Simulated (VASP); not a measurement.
Computed with PBE GGA, VASP's PBE PAW potentials (set 64) (plane waves; VASP 6.6.1).

VASP ran on this input.

### INCAR
```
LMAXMIX = 4   # l cut-off of mixed one-centre charges
LCHARG = .FALSE.
PREC = Accurate
LWAVE = .TRUE.
SYSTEM = (GaAs)6(GaP)6
ALGO = Normal
ISMEAR = 0   # Gaussian
LREAL = Auto   # projection in real space or not
NELM = 100
ENCUT = 400   # plane-wave cut-off (eV)
EDIFF = 1E-6   # SCF stop (eV)
GGA = PE
LASPH = .TRUE.   # aspherical one-centre terms
SIGMA = 0.05   # width (eV)
```

**POSCAR**
```
(GaAs)6(GaP)6
3.9829920
  1.0000000590   0.0000000000   0.0000000000
  0.0000000000   1.0000000590   0.0000000000
  0.0000000000   0.0000000000   8.4369747530
Ga As P
12 6 6
Cart
  0.0000000000   0.0000000000   8.3591570606
  0.5000000295   0.5000000295   0.6509096973
  0.0000000000   0.0000000000   1.3798564840
  0.5000000295   0.5000000295   2.1092436883
  0.0000000000   0.0000000000   2.8386308926
  0.5000000295   0.5000000295   3.5675776792
  0.0000000000   0.0000000000   4.2963050690
  0.5000000295   0.5000000295   4.9730966646
  0.0000000000   0.0000000000   5.6501728950
  0.5000000295   0.5000000295   6.3277310648
  0.0000000000   0.0000000000   7.0052892346
  0.5000000295   0.5000000295   7.6823654650
  0.5000000295   0.0000000000   0.2867712996
  0.0000000000   0.5000000295   1.0154322466
  0.5000000295   0.0000000000   1.7442917476
  0.0000000000   0.5000000295   2.4741956289
  0.5000000295   0.0000000000   3.2030551299
  0.0000000000   0.5000000295   3.9317160769
  0.5000000295   0.0000000000   4.6343852552
  0.0000000000   0.5000000295   5.3115065146
  0.5000000295   0.0000000000   5.9889912110
  0.0000000000   0.5000000295   6.6664709186
  0.5000000295   0.0000000000   7.3439556150
  0.0000000000   0.5000000295   8.0210768744
```

File KPOINTS:
```
Automatic mesh
0
Gamma
4 4 1
0 0 0
```

POTCAR, in this order: Ga_d As P (PBE.64 set). Program: vasp_std.

Output

OSZICAR:
```
       N       E                     dE             d eps       ncg     rms          rms(c)
DAV:   1     0.224566370190E+04    0.22457E+04   -0.76904E+04  1596   0.206E+03
DAV:   2     0.367432838046E+03   -0.18782E+04   -0.18223E+04  1636   0.593E+02
DAV:   3    -0.591091234929E+02   -0.42654E+03   -0.40131E+03  1872   0.198E+02
DAV:   4    -0.102977572191E+03   -0.43868E+02   -0.42840E+02  1822   0.603E+01
DAV:   5    -0.106116116467E+03   -0.31385E+01   -0.31206E+01  2304   0.164E+01    0.125E+01
DAV:   6    -0.103814966782E+03    0.23011E+01   -0.51460E+00  2149   0.133E+01    0.730E+00
DAV:   7    -0.103627928648E+03    0.18704E+00   -0.28904E+00  1806   0.444E+00    0.215E+00
DAV:   8    -0.103617398140E+03    0.10531E-01   -0.56145E-01  1864   0.510E+00    0.372E-01
DAV:   9    -0.103619424434E+03   -0.20263E-02   -0.72135E-02  1760   0.284E+00    0.183E-01
DAV:  10    -0.103621762036E+03   -0.23376E-02   -0.20638E-02  2070   0.988E-01    0.182E-01
DAV:  11    -0.103622446678E+03   -0.68464E-03   -0.36075E-03  1816   0.378E-01    0.896E-02
DAV:  12    -0.103623275759E+03   -0.82908E-03   -0.16231E-03  1656   0.401E-01    0.602E-02
DAV:  13    -0.103623268425E+03    0.73339E-05   -0.28381E-04  1896   0.231E-01    0.185E-02
DAV:  14    -0.103623285419E+03   -0.16994E-04   -0.17896E-04  2031   0.517E-02    0.137E-02
DAV:  15    -0.103623289117E+03   -0.36986E-05   -0.96244E-06  1952   0.183E-02    0.916E-03
DAV:  16    -0.103623295792E+03   -0.66750E-05   -0.14698E-05  1646   0.317E-02    0.499E-03
DAV:  17    -0.103623295552E+03    0.24017E-06   -0.47664E-06  1744   0.165E-02
   1 F= -.10362330E+03 E0= -.10362330E+03  d E =-.318360E-14
```

**OUTCAR**
```
------------------------ aborting loop because EDIFF is reached ----------------------------------------
  FORCE on cell =-STRESS in cart. coord.  units (eV):
  Direction    XX          YY          ZZ          XY          YZ          ZX
  --------------------------------------------------------------------------------------
  Total        0.8828276      0.8828276     -1.2814714      0.0000000      0.0000000      0.0000000
  in kB        2.6532084      2.6532084     -3.8512737      0.0000000      0.0000000      0.0000000
  external PRESSURE =       0.4850477 kB  Pullay stress =       0.0000000 kB
  volume of cell :      533.11
      direct lattice vectors                 reciprocal lattice vectors
     3.982992235  0.000000000  0.000000000     0.251067524  0.000000000  0.000000000
     0.000000000  3.982992235  0.000000000     0.000000000  0.251067524  0.000000000
     0.000000000  0.000000000 33.604402946     0.000000000  0.000000000  0.029758005
 POSITION                                       TOTAL-FORCE (eV/Angst)
 -----------------------------------------------------------------------------------
      0.00000      0.00000     33.29446         0.000000      0.000000     -0.011846
      1.99150      1.99150      2.59257         0.000000      0.000000     -0.001896
      0.00000      0.00000      5.49596         0.000000      0.000000      0.004284
      1.99150      1.99150      8.40110         0.000000      0.000000     -0.000000
      0.00000      0.00000     11.30624         0.000000      0.000000     -0.004284
      1.99150      1.99150     14.20963         0.000000      0.000000      0.001896
      0.00000      0.00000     17.11215         0.000000      0.000000      0.011846
      1.99150      1.99150     19.80780         0.000000      0.000000      0.005793
      0.00000      0.00000     22.50459         0.000000      0.000000      0.002553
      1.99150      1.99150     25.20330         0.000000      0.000000     -0.000000
      0.00000      0.00000     27.90201         0.000000      0.000000     -0.002553
      1.99150      1.99150     30.59880         0.000000      0.000000     -0.005793
      1.99150      0.00000      1.14221         0.000000      0.000000     -0.014312
      0.00000      1.99150      4.04446         0.000000      0.000000      0.004344
      1.99150      0.00000      6.94750         0.000000      0.000000     -0.000372
      0.00000      1.99150      9.85470         0.000000      0.000000      0.000372
      1.99150      0.00000     12.75774         0.000000      0.000000     -0.004344
      0.00000      1.99150     15.65999         0.000000      0.000000      0.014312
      1.99150      0.00000     18.45872         0.000000      0.000000      0.016712
      0.00000      1.99150     21.15569         0.000000      0.000000      0.007716
      1.99150      0.00000     23.85410         0.000000      0.000000     -0.000457
      0.00000      1.99150     26.55250         0.000000      0.000000      0.000457
      1.99150      0.00000     29.25092         0.000000      0.000000     -0.007716
      0.00000      1.99150     31.94789         0.000000      0.000000     -0.016712
 -----------------------------------------------------------------------------------
    total drift:                                0.000000      0.000000      0.000000
  FREE ENERGIE OF THE ION-ELECTRON SYSTEM (eV)
  ---------------------------------------------------
  free  energy   TOTEN  =      -103.6232955520 eV

  energy  without entropy=     -103.6232955520  energy(sigma->0) =     -103.62329555
```
(Selected blocks of OUTCAR.)

The cell is a stack of two materials on one in-plane lattice.
